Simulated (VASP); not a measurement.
Calculation: TPSS meta-GGA, VASP's PBE PAW potentials (set 64) (plane waves; VASP).

VASP input:

### INCAR
```
ALGO  =  Normal
LCHARG  =  F
ENCUT  =  520   # plane-wave cut-off (eV)
METAGGA  =  TPSS
SYSTEM  =  Yb
EDIFF  =  1E-6   # SCF stop (eV)
LASPH  =  T   # aspherical one-centre terms
SIGMA  =  0.1   # width (eV)
LMAXMIX  =  6   # l cut-off of mixed one-centre charges
ISIF  =  3   # ions, shape and volume
NELM  =  100
LREAL  =  F   # projection in real space or not
PREC  =  Accurate
LWAVE  =  F
NSW  =  60   # most ionic steps
EDIFFG  =  -0.01
IBRION  =  2   # conjugate gradients
ISMEAR  =  1
LMIXTAU  =  T
```

File POSCAR:
```
Yb
1
   -0.0000000000     2.6893868777     2.6893868777
    2.6893868777    -0.0000000000     2.6893868777
    2.6893868777     2.6893868777     0.0000000000
Yb
1
Direct
  0.0000000000   0.0000000000   0.0000000000
```

**KPOINTS**
```
Automatic
0
G
11 11 11
0 0 0
```

POTCAR, in this order: Yb_2 (PBE.64 set). Program: vasp_std.

### Question
What will the output report for the number of irreducible k-points (NKPTS), largest plane-wave count, number of space-group operations, FFT grid (NGX, NGY, NGZ)?

### Answer

```json
{
  "number of irreducible k-points (NKPTS)": "56",
  "largest_plane_wave_count": "1067",
  "number_of_space_group_operations": "48",
  "FFT grid (NGX, NGY, NGZ)": "28 × 28 × 28"
}
```

The compound is Yb in the fcc structure. This run relaxes it. Symmetry was kept, so distortions that lower it aren't found. The start is the result of an earlier pass. The 4f electrons are frozen in the core of the lanthanide potential, so the 4f levels are missing from the bands. In divalent Yb this shell is full and carries no moment.
